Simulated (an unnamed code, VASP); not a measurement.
# In2Sb2H3 (InSb wire along [110], 16 atoms a period, H-terminated) in two plane-wave programs, part 2 of 2

One calculation is typed for both programs; each brings its own data sets. How far apart do they land? The cell is taken from a series of runs on this material, whose earlier steps may have relaxed, scaled, displaced or heated it; both programs get it as it stands.

VASP 6.6.1 and the unnamed code.

So far: Set-up; the unnamed code: single point, PBE.

## (3) VASP: single point, PBE

Level of this step: PBE; plane waves and PAW (Sb, H, In_d) (VASP).

The same cell, functional, mesh and smearing now go to VASP, with its own data sets.

Lines of VASP's logs that name or quote its potential files are left out.

INCAR

```
SYSTEM = In2Sb2H3
PREC = Accurate
ENCUT = 400
EDIFF = 1E-06
NELM = 120
ISMEAR = -1
SIGMA = 0.05
LREAL = .FALSE.
ALGO = Normal
GGA = PE
NBANDS = 100
LORBIT = 11
LWAVE = .FALSE.
LCHARG = .FALSE.
ISIF = 2
LASPH = .TRUE.
GGA_COMPAT = .FALSE.
EFERMI = MIDGAP
KPAR = 4
```

POSCAR

```
In2Sb2H3
1.0
   20.4410000000      0.0000000000      0.0000000000
    0.0000000000     19.0830000000      0.0000000000
    0.0000000000      0.0000000000      4.7398616417
Sb H In
8 12 8
Direct
    0.3781869200      0.6251847090      0.0000000000
    0.6999798530      0.6094371810      0.0000000000
    0.2342153310      0.5000000000      0.5000000000
    0.5346747930      0.2627302710      0.5000000000
    0.5346747930      0.7372697290      0.5000000000
    0.5364642930      0.5000000000      0.5000000000
    0.3781869200      0.3748152910      0.0000000000
    0.6999798530      0.3905628190      0.0000000000
    0.4104080750      0.1724342350      0.0000000000
    0.7391562580      0.6891799680      0.0000000000
    0.1774490800      0.5000000000      0.2338012710
    0.8357299810      0.5000000000      0.3341747220
    0.2424680960      0.2963503890      0.5000000000
    0.2424680960      0.7036496110      0.5000000000
    0.5852582300      0.1909180730      0.5000000000
    0.5852582300      0.8090819270      0.5000000000
    0.8357299810      0.5000000000      0.6658252780
    0.1774490800      0.5000000000      0.7661987290
    0.4104080750      0.8275657650      0.0000000000
    0.7391562580      0.3108200320      0.0000000000
    0.4556597070      0.7502221730      0.0000000000
    0.4562579370      0.5000000000      0.0000000000
    0.8011921500      0.5000000000      0.0000000000
    0.2992159690      0.3644014390      0.5000000000
    0.2992159690      0.6355985610      0.5000000000
    0.6208141360      0.3801954010      0.5000000000
    0.6208141360      0.6198045990      0.5000000000
    0.4556597070      0.2497778270      0.0000000000
```

KPOINTS

```
Automatic mesh
0
Gamma
1 1 17
0 0 0
```

PAW data sets: Sb, H and In_d (PBE family, release 64).

Launch:

```bash
> mpirun -np 4 vasp_std
```

Numbers of over 12 decimals in the logs are rounded to 6 here.

The program printed:

```text
[banner, memory and clock lines left out]
running    4 mpi-ranks, on    1 nodes
 distrk:  each k-point on    1 cores,    4 groups
 distr:  one band on    1 cores,    1 groups

 POSCAR found type information on POSCAR SbH In
 POSCAR found :  3 types and      28 ions
|                                                                             |
|               ----> ADVICE to this user running VASP <----                  |
|                                                                             |
|     You have a (more or less) 'large supercell' and for larger cells it     |
|     might be more efficient to use real-space projection operators.         |
|     Therefore, try LREAL= Auto in the INCAR file.                           |
|     Mind: For very accurate calculation, you might also keep the            |
|     reciprocal projection scheme (i.e. LREAL=.FALSE.).                      |
|                                                                             |

 LDA part: xc-table for (Slater+PW92), standard interpolation
 POSCAR, INCAR and KPOINTS ok, starting setup
 FFT: planning ... GRIDC
 FFT: planning ... GRID_SOFT
 FFT: planning ... GRID
 WAVECAR not read
 entering main loop
       N       E                     dE             d eps       ncg     rms          rms(c)
DAV:   1     0.108245790011E+04    0.10825E+04   -0.51477E+04  2240   0.989E+02
DAV:   2     0.117554976005E+02   -0.10707E+04   -0.10478E+04  2072   0.279E+02
DAV:   3    -0.893262224666E+02   -0.10108E+03   -0.10042E+03  2128   0.122E+02
DAV:   4    -0.938076103254E+02   -0.44814E+01   -0.44692E+01  2168   0.298E+01
DAV:   5    -0.940073099989E+02   -0.19970E+00   -0.19963E+00  2472   0.512E+00    0.162E+01
DAV:   6    -0.905863144586E+02    0.34210E+01   -0.25470E+00  2496   0.100E+01    0.952E+00
DAV:   7    -0.899623048952E+02    0.62401E+00   -0.75330E+00  2496   0.833E+00    0.258E+00
DAV:   8    -0.898901956954E+02    0.72109E-01   -0.13046E+00  2136   0.539E+00    0.172E+00
DAV:   9    -0.899005419275E+02   -0.10346E-01   -0.10174E-01  2184   0.126E+00    0.119E+00
DAV:  10    -0.898977763242E+02    0.27656E-02   -0.17940E-02  2544   0.449E-01    0.664E-01
DAV:  11    -0.898931691034E+02    0.46072E-02   -0.25760E-02  2352   0.707E-01    0.389E-01
DAV:  12    -0.898943238332E+02   -0.11547E-02   -0.73222E-03  2264   0.257E-01    0.161E-01
DAV:  13    -0.898952119724E+02   -0.88814E-03   -0.19485E-03  2176   0.119E-01    0.248E-01
DAV:  14    -0.898960147128E+02   -0.80274E-03   -0.10179E-03  2336   0.980E-02    0.829E-02
[...]
DAV:  21    -0.898981514503E+02   -0.83744E-04   -0.40896E-06  1576   0.534E-03    0.608E-03
DAV:  22    -0.898981924374E+02   -0.40987E-04   -0.29925E-06  1680   0.347E-03    0.151E-03
DAV:  23    -0.898982331852E+02   -0.40748E-04   -0.22590E-06  1552   0.352E-03    0.203E-03
DAV:  24    -0.898982409255E+02   -0.77404E-05   -0.27143E-07  1504   0.163E-03    0.253E-03
DAV:  25    -0.898982449768E+02   -0.40513E-05   -0.98540E-08  1376   0.975E-04    0.169E-03
DAV:  26    -0.898982515218E+02   -0.65450E-05   -0.34496E-07  1324   0.137E-03    0.430E-04
DAV:  27    -0.898982525737E+02   -0.10519E-05   -0.90320E-08  1440   0.827E-04    0.387E-04
DAV:  28    -0.898982533777E+02   -0.80393E-06   -0.30865E-08  1272   0.619E-04
   1 F= -.89898253E+02 E0= -.89898252E+02  d E =-.188397E-05
```

OUTCAR, selected parts (step 3):

```text
ion  position               nearest neighbor table
   1  0.378  0.625  0.000-  21 2.86  22 2.87  25 2.87  25 2.87
   2  0.700  0.609  0.000-  10 1.72  27 2.88  27 2.88  23 2.94
   3  0.234  0.500  0.500-  11 1.71  18 1.71  24 2.91  25 2.91
   4  0.535  0.263  0.500-  15 1.72  26 2.85  28 2.88  28 2.88
   5  0.535  0.737  0.500-  16 1.72  27 2.85  21 2.88  21 2.88
   6  0.536  0.500  0.500-  26 2.86  27 2.86  22 2.88  22 2.88
   7  0.378  0.375  0.000-  28 2.86  22 2.87  24 2.87  24 2.87
   8  0.700  0.391  0.000-  20 1.72  26 2.88  26 2.88  23 2.94
   9  0.410  0.172  0.000-  28 1.74
  10  0.739  0.689  0.000-   2 1.72
  11  0.177  0.500  0.234-   3 1.71
  12  0.836  0.500  0.334-  23 1.73
  13  0.242  0.296  0.500-  24 1.74
  14  0.242  0.704  0.500-  25 1.74
  15  0.585  0.191  0.500-   4 1.72
  16  0.585  0.809  0.500-   5 1.72
  17  0.836  0.500  0.666-  23 1.73
  18  0.177  0.500  0.766-   3 1.71
  19  0.410  0.828  0.000-  21 1.74
  20  0.739  0.311  0.000-   8 1.72
  21  0.456  0.750  0.000-  19 1.74   1 2.86   5 2.88   5 2.88
  22  0.456  0.500  0.000-   1 2.87   7 2.87   6 2.88   6 2.88
  23  0.801  0.500  0.000-  12 1.73  17 1.73   2 2.94   8 2.94
  24  0.299  0.364  0.500-  13 1.74   7 2.87   7 2.87   3 2.91
  25  0.299  0.636  0.500-  14 1.74   1 2.87   1 2.87   3 2.91
  26  0.621  0.380  0.500-   4 2.85   6 2.86   8 2.88   8 2.88
  27  0.621  0.620  0.500-   5 2.85   6 2.86   2 2.88   2 2.88
  28  0.456  0.250  0.000-   9 1.74   7 2.86   4 2.88   4 2.88

  LATTYP: Found a simple orthorhombic cell.
 ALAT       =     4.7398616417
 B/A-ratio  =     4.0260668860
 C/A-ratio  =     4.3125731393

 Subroutine GETGRP returns: Found  4 space group operations
 (whereof  4 operations were pure point group operations)

The static configuration has the point symmetry C_2v.

 Found      9 irreducible k-points:

   k-points           NKPTS =      9   k-points in BZ     NKDIM =      9   number of bands    NBANDS=    100

   dimension x,y,z NGX =   140 NGY =  126 NGZ =   32
   dimension x,y,z NGXF=   280 NGYF=  252 NGZF=   64

   ENCUT  =  400.0 eV  29.40 Ry    5.42 a.u.  33.33 31.12  7.73*2*pi/ulx,y,z

   NELECT =     156.0000    total number of electrons

 k-points in reciprocal lattice and weights: Automatic mesh
   0.00000000  0.00000000  0.00000000       0.059
   0.00000000  0.00000000  0.05882353       0.118
   0.00000000  0.00000000  0.11764706       0.118
   0.00000000  0.00000000  0.17647059       0.118
   0.00000000  0.00000000  0.23529412       0.118
   0.00000000  0.00000000  0.29411765       0.118
   0.00000000  0.00000000  0.35294118       0.118
   0.00000000  0.00000000  0.41176471       0.118
   0.00000000  0.00000000  0.47058824       0.118

 average (electrostatic) potential at core
       1 -93.8886       2 -94.0751       3 -94.3294       4 -94.0982       5 -94.0982
       6 -93.9476       7 -93.8886       8 -94.0751       9 -37.5051      10 -38.8375
      11 -39.0376      12 -37.5907      13 -37.5600      14 -37.5600      15 -38.8738
      16 -38.8738      17 -37.5907      18 -39.0376      19 -37.5051      20 -38.8375
      21-102.7390      22-102.9562      23-102.4109      24-102.7799      25-102.7799
      26-102.9782      27-102.9782      28-102.7390

 E-fermi :  -1.4496

 k-point     1 :       0.0000    0.0000    0.0000
  band No.  band energies     occupation
    ...
     74      -2.6815      2.00000
     75      -2.6296      2.00000
     76      -2.4721      2.00000
     77      -2.3333      2.00000
     78      -2.0168      1.99998
     79      -0.8826      0.00002
     80      -0.7101      0.00000
     81      -0.5970      0.00000
     82      -0.3273      0.00000
     83      -0.3054      0.00000
    ...

 k-point     2 :       0.0000    0.0000    0.0588
  band No.  band energies     occupation
    ...
     74      -2.7579      2.00000
     75      -2.6230      2.00000
     76      -2.4780      2.00000
     77      -2.4520      2.00000
     78      -2.1855      2.00000
     79      -0.6726      0.00000
     80      -0.5507      0.00000
     81      -0.4460      0.00000
     82      -0.1722      0.00000
     83      -0.1476      0.00000
    ...

 k-point     3 :       0.0000    0.0000    0.1176
  band No.  band energies     occupation
    ...
     74      -2.8079      2.00000
     75      -2.6666      2.00000
     76      -2.6457      2.00000
     77      -2.6083      2.00000
     78      -2.3410      2.00000
     79      -0.3159      0.00000
     80      -0.1985      0.00000
     81      -0.1056      0.00000
     82       0.1207      0.00000
     83       0.2576      0.00000
    ...

  Total       -0.4241330     -0.4298275     -0.5773497      0.0000000      0.0000000      0.0000000
  in kB       -0.3675346     -0.3724691     -0.5003053      0.0000000      0.0000000      0.0000000
  external PRESSURE =      -0.4134363 kB  Pullay stress =       0.0000000 kB

  energy-cutoff  :      400.00
  volume of cell :     1848.90
      direct lattice vectors                 reciprocal lattice vectors
    20.441000000  0.000000000  0.000000000     0.048921286  0.000000000  0.000000000
     0.000000000 19.083000000  0.000000000     0.000000000  0.052402662  0.000000000
     0.000000000  0.000000000  4.739861642     0.000000000  0.000000000  0.210976622

 POSITION                                       TOTAL-FORCE (eV/Angst)
 -----------------------------------------------------------------------------------
      7.73052     11.93040      0.00000         0.009177     -0.004348     -0.000000
     14.30829     11.62989      0.00000        -0.045958     -0.077147     -0.000000
      4.78760      9.54150      2.36993         0.130039      0.000000     -0.000000
     10.92929      5.01368      2.36993        -0.061321      0.089249     -0.000000
     10.92929     14.06932      2.36993        -0.061321     -0.089249      0.000000
     10.96587      9.54150      2.36993         0.022786      0.000000     -0.000000
      7.73052      7.15260      0.00000         0.009177      0.004348     -0.000000
     14.30829      7.45311      0.00000        -0.045958      0.077147     -0.000000
      8.38915      3.29056      0.00000         0.004009      0.006425     -0.000000
     15.10909     13.15162      0.00000         0.043654      0.071505     -0.000000
      3.62724      9.54150      1.10819        -0.069778      0.000000     -0.075638
     17.08316      9.54150      1.58394        -0.004409      0.000000     -0.008513
      4.95629      5.65525      2.36993         0.005380      0.011624     -0.000000
      4.95629     13.42775      2.36993         0.005380     -0.011624     -0.000000
     11.96326      3.64329      2.36993         0.062166     -0.080770     -0.000000
     11.96326     15.43971      2.36993         0.062166      0.080770     -0.000000
     17.08316      9.54150      3.15592        -0.004409      0.000000      0.008513
      3.62724      9.54150      3.63168        -0.069778      0.000000      0.075638
      8.38915     15.79244      0.00000         0.004009     -0.006425     -0.000000
     15.10909      5.93138      0.00000         0.043654     -0.071505     -0.000000
      9.31414     14.31649      0.00000         0.000800      0.014161     -0.000000
      9.32637      9.54150      0.00000        -0.019726      0.000000     -0.000000
     16.37717      9.54150      0.00000         0.014523      0.000000     -0.000000
      6.11627      6.95387      2.36993        -0.010099     -0.011076     -0.000000
      6.11627     12.12913      2.36993        -0.010099      0.011076      0.000000
     12.69006      7.25527      2.36993        -0.007431      0.008415     -0.000000
     12.69006     11.82773      2.36993        -0.007431     -0.008415      0.000000
      9.31414      4.76651      0.00000         0.000800     -0.014161     -0.000000
 -----------------------------------------------------------------------------------
    total drift:                               -0.007333     -0.000000     -0.000003

  FREE ENERGIE OF THE ION-ELECTRON SYSTEM (eV)
  ---------------------------------------------------
  free  energy   TOTEN  =       -89.8982533777 eV

  energy  without entropy=      -89.8982514937  energy(sigma->0) =      -89.89825244

 total charge
# of ion       s       p       d       tot
------------------------------------------
    1        1.129   1.314   0.016   2.459
    2        1.128   1.325   0.027   2.481
    3        1.118   1.357   0.040   2.515
    4        1.122   1.338   0.028   2.488
    5        1.122   1.338   0.028   2.488
    6        1.135   1.309   0.017   2.460
    7        1.129   1.314   0.016   2.459
    8        1.128   1.325   0.027   2.481
    9        0.506   0.007   0.000   0.513
   10        0.513   0.010   0.000   0.523
   11        0.517   0.011   0.000   0.527
   12        0.508   0.010   0.000   0.518
   13        0.506   0.007   0.000   0.513
   14        0.506   0.007   0.000   0.513
   15        0.513   0.010   0.000   0.523
   16        0.513   0.010   0.000   0.523
   17        0.508   0.010   0.000   0.518
   18        0.517   0.011   0.000   0.527
   19        0.506   0.007   0.000   0.513
   20        0.513   0.010   0.000   0.523
   21        0.855   0.738   9.864  11.456
   22        0.867   0.649   9.860  11.376
   23        0.893   0.777   9.862  11.532
   24        0.857   0.726   9.863  11.447
   25        0.857   0.726   9.863  11.447
   26        0.865   0.673   9.858  11.397
   27        0.865   0.673   9.858  11.397
   28        0.855   0.738   9.864  11.456
--------------------------------------------------
tot         22.048  16.431  79.093 117.572

[... 3 further parts left out ...]
```

The gap is read on the k-mesh alone, so it is an upper bound where the band edges lie off the mesh.

## (4) Comparison

Known differences besides the potentials themselves: the data sets hold 236 valence electrons in the unnamed code (on its PAW soft_1 files) and 156 in VASP; the cutoff is 420 eV in the unnamed code and 400 eV in VASP. Total energies have different zeros and are not compared.

The two programs side by side:

```
              quantity  unnamed  VASP  difference
gap on the k mesh (eV)   1.137  1.134      +0.003
```

A gap on the mesh is an upper bound, since the band edges may lie between its points.

## (5) What came out

```
difference in gap on the k mesh (single point, PBE) : 0.0027 eV
```

What this shows: The difference in gap on the k mesh is 0.0027 eV (single point, PBE), within the 0.08 eV picked in this series as the mark of a large difference. The data sets hold unlike numbers of valence electrons (236 in the unnamed code and 156 in VASP), so part of the differences may come from the potentials. How closely two codes agree says nothing of how well the functional describes the real material.

[Lines on the potential files, build, host, timing and source positions are cut from VASP's logs without a mark.]

[Logs are printed without paths, hosts, clocks, repeated set-up lines and the standing remarks that a program may print on its own settings, such as how far it seeks lower states.]

[Hosts, paths, dates, database ids (printed as entryN), source tags and the programs' standing remarks are cut or masked in the printed files.]

[VASP runs that did not converge can be left out without a line of their own.]
